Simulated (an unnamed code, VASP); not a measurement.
**AlCl in VASP and in the unnamed code**

POSCAR

```
AlCl
1.0
    0.0000000000      2.8486347600      2.8486347600
    2.8486347600      0.0000000000      2.8486347600
    2.8486347600      2.8486347600      0.0000000000
Al Cl
1 1
Direct
    0.5000000000      0.5000000000      0.5000000000
    0.0000000000      0.0000000000      0.0000000000
```

File INCAR.step1:

```
SYSTEM = AlCl
ALGO = Normal ; EDIFF = 1E-5
ENCUT = 520 ; GGA = PE
ISIF = 2 ; ISMEAR = -1
LASPH = .True. ; LCHARG = .False.
LREAL = .False. ; LWAVE = .True.
NBANDS = 12 ; NELM = 100
PREC = Accurate ; SIGMA = 0.05
```

Contents of INCAR.step2:

```
SYSTEM = AlCl
AEXX = 0.1 ; ALGO = Normal
EDIFF = 1E-6 ; ENCUT = 520
GGA = PE ; HFSCREEN = 0.2
ISIF = 2 ; ISMEAR = -1
ISTART = 1 ; LASPH = .True.
LCHARG = .False. ; LHFCALC = .True.
LREAL = .False. ; LWAVE = .False.
NBANDS = 12 ; NELM = 100
PREC = Accurate ; PRECFOCK = Fast
SIGMA = 0.05
```

The input KPOINTS:

```
k-points
0
Gamma
  4 4 4
  0 0 0
```

The input input.yaml:

```yaml
crystal:
  lattice:
    - [0.0, 2.84863476, 2.84863476]
    - [2.84863476, 0.0, 2.84863476]
    - [2.84863476, 2.84863476, 0.0]
  atoms:
    - { symbol: Al, position: [0.5, 0.5, 0.5] }
    - { symbol: Cl, position: [0.0, 0.0, 0.0] }
hamiltonian:
  xc: { exchange: pbe, correlation: pbe, exx: { coeff: 0.1, omega: 0.2 } }
  pseudopotentials: { kind: paw }
kpoints:
  mp_grid: { grid: [4, 4, 4] }
scf:
  occupations: { method: fermi_dirac, width: 0.05 }
output:
  forces: true
  stress: true
  eigenvalues: true
```

The cell was built by a generator and needn't be a form met in nature.

Alike in both runs: task single point; functional HSE(alpha, omega); k mesh 4 × 4 × 4; occupations fermi-dirac, width 0.05 eV; no spin polarisation.

|  | VASP | unnamed code |
| --- | --- | --- |
| version | VASP 6.6.1 | unnamed code |
| potentials or method | VASP PAW PBE potentials, release 64 (Al, Cl) | unnamed-code PAW |
| plane-wave cutoff (eV) | 520 | 420 |
| valence electrons in the cell | 10 | 10 |

|  | VASP | unnamed code | unnamed code less VASP |
| --- | --- | --- | --- |
| gap on the k mesh at the Fermi level (eV) | 0.40 | 0.41 | +0.007 |
| least direct gap on the mesh (eV) | 0.40 | 0.41 | +0.007 |
| pressure (GPa) | 4.4 | 4.5 | +0.05 |

Caveats: the k mesh is coarse (spacing up to 0.48 Å⁻¹), so the values aren't converged, least of all with exact exchange; the PAW data sets were made with another functional, which shifts forces and pressure a little (VASP); the PAW data sets come from PBE, with cores solved anew for the run's functional, which leaves a small shift of forces and pressure (unnamed code); the thresholds are loose for stress (unnamed code). A k mesh can miss the band edges.

Run times:

- unnamed code: 8.1 s of wall time on 1 NVIDIA H100 GPU, with 2 threads of an AMD EPYC 7R13 (Zen 3).

Each time is that of a single run on a host shared with other jobs, which can slow it. A run may also have computed things that aren't shown. The unnamed code was a development build. These times show the scale of the cost.
